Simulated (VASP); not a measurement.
Four VASP jobs (plane waves, PAW):

A. SrTiO$_{3}$ (cubic perovskite), 5 atoms, PBE, static run, 520 eV, 7×7×7 Γ-centred mesh
B. VN (rock salt), 2 atoms, r2SCAN, static run, 520 eV, 15×15×15 Γ-centred mesh
C. Mg$_{2}$Si (antifluorite), 3 atoms, LDA, static run, 400 eV, 7×7×7 Γ-centred mesh
D. CsCl (CsCl type), 2 atoms, evGW0@PBE, GW step (160 bands), 500 eV, 4×4×4 Γ-centred mesh

The timings are rough (shared machines, no repeats); factors under 2 mean little.

Question: Order them by core time, cheapest first.

Answer: C (5 core-seconds), A (30 core-seconds), B (2 core-minutes), D (40 core-minutes)
